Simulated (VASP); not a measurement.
Here is a VASP 6.6.1 calculation.

File INCAR:

```
  ALGO = Normal
  DIPOL = 0.5 0.5 0.518
  EDIFF = 1E-6
  ENCUT = 520
  GGA = PS
  IDIPOL = 3
  ISIF = 2
  ISMEAR = 1
  KPAR = 4
  LASPH = T
  LCHARG = T
  LDIPOL = T
  LREAL = F
  LVACPOTAV = T
  LVHAR = T
  LWAVE = F
  NELM = 80
  PREC = Accurate
  SIGMA = 0.1
```

KPOINTS

```
k-points
0
Gamma
  10 10 1
```

Contents of POSCAR:

```
SrMoO3                                  
1.0
    3.9531100000      0.0000000000      0.0000000000
    0.0000000000      3.9531100000      0.0000000000
    0.0000000000      0.0000000000     10.9296650000
  Sr              O               Mo            
     2     6     2
Direct
     0.0000000000000000    0.0000000000000000    0.2522850650442198
     0.0000000000000000    0.0000000000000000    0.6050144754536350
     0.5000000000000000    0.5000000000000000    0.2269920400231795
     0.0000000000000000    0.5000000000000000    0.4073864870031670
     0.5000000000000000    0.0000000000000000    0.4073864870031670
     0.5000000000000000    0.5000000000000000    0.5855579771168532
     0.0000000000000000    0.5000000000000000    0.7656304531737190
     0.5000000000000000    0.0000000000000000    0.7656304531737190
     0.5000000000000000    0.5000000000000000    0.4071010412589989
     0.5000000000000000    0.5000000000000000    0.7578586707493422
```

Potentials or basis: VASP PAW PBE potentials, release 64 (Sr_sv, O, Mo_sv).

Run with:

```sh
$ cat potpaw_PBE.64/Sr_sv/POTCAR potpaw_PBE.64/O/POTCAR potpaw_PBE.64/Mo_sv/POTCAR > POTCAR
$ mpirun -np 4 vasp_std > vasp.out
```

Task: Estimate the largest force.

Result: 0.004 eV/Å.

Task: Predict the band gap on the k mesh.

Result: None (metal or under the smearing width).

Forces in eV/Å, atoms in the order of the input:
```
Sr   0.000  0.000 -0.002
Sr   0.000  0.000  0.000
O    0.000  0.000  0.004
O    0.000  0.000 -0.001
O    0.000  0.000 -0.001
O    0.000  0.000 -0.003
O    0.000  0.000  0.001
O    0.000  0.000  0.001
Mo   0.000  0.000  0.001
Mo   0.000  0.000  0.000
```

Caveat: the PAW data sets were made with another functional, which shifts forces and pressure a little.

The VASP run behind this took 92 s of wall time on 4 MPI ranks of Intel Xeon Platinum 8259CL (Skylake/Cascade Lake). The host was shared with other jobs.
